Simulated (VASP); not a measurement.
Given:

```yaml
crystal:
  lattice:
    - [0.00000, 2.89160, 2.89160]
    - [2.89160, 0.00000, 2.89160]
    - [2.89160, 2.89160, 0.00000]
  atoms:
    - { symbol: Ga, position: [0.00000, 0.00000, 0.00000] }
    - { symbol: Fe, position: [0.50000, 0.50000, 0.50000] }
    - { symbol: Fe, position: [0.75000, 0.75000, 0.75000] }
    - { symbol: Fe, position: [0.25000, 0.25000, 0.25000] }
```

Level of theory: PBE GGA, VASP's PBE PAW potentials (set 64) (plane waves; VASP). Settings: 520 eV cut-off, 8×8×8 Γ-centred mesh, first-order Methfessel-Paxton smearing of 0.10 eV, potentials Ga_d Fe_sv.

The run has a spin-polarised start.

Problem. What does the run give for the cell moment, energy per atom (σ→0), pressure?

Solution. 
The cell moment comes out as 6.18 μB. The energy per atom (σ→0) is -7.077 eV/atom and the pressure is -4.61 GPa.

Problem. Give the moment on each site (PAW-sphere projection).

Solution. 
| site | moment (μB) |
|---|---|
| Ga1 | -0.11 |
| Fe2 | 2.36 |
| Fe3 | 1.95 |
| Fe4 | 1.95 |

The structure comes from a computed database's GaFe3 entry (Fm-3m); how it stands against other phases isn't given here. The cell was not relaxed at this level. The run is one of a series of settings (ENCUT = 520, POTCAR Ga_d Fe_sv (PBE.64 set) against the base run), some of them coarse on purpose.
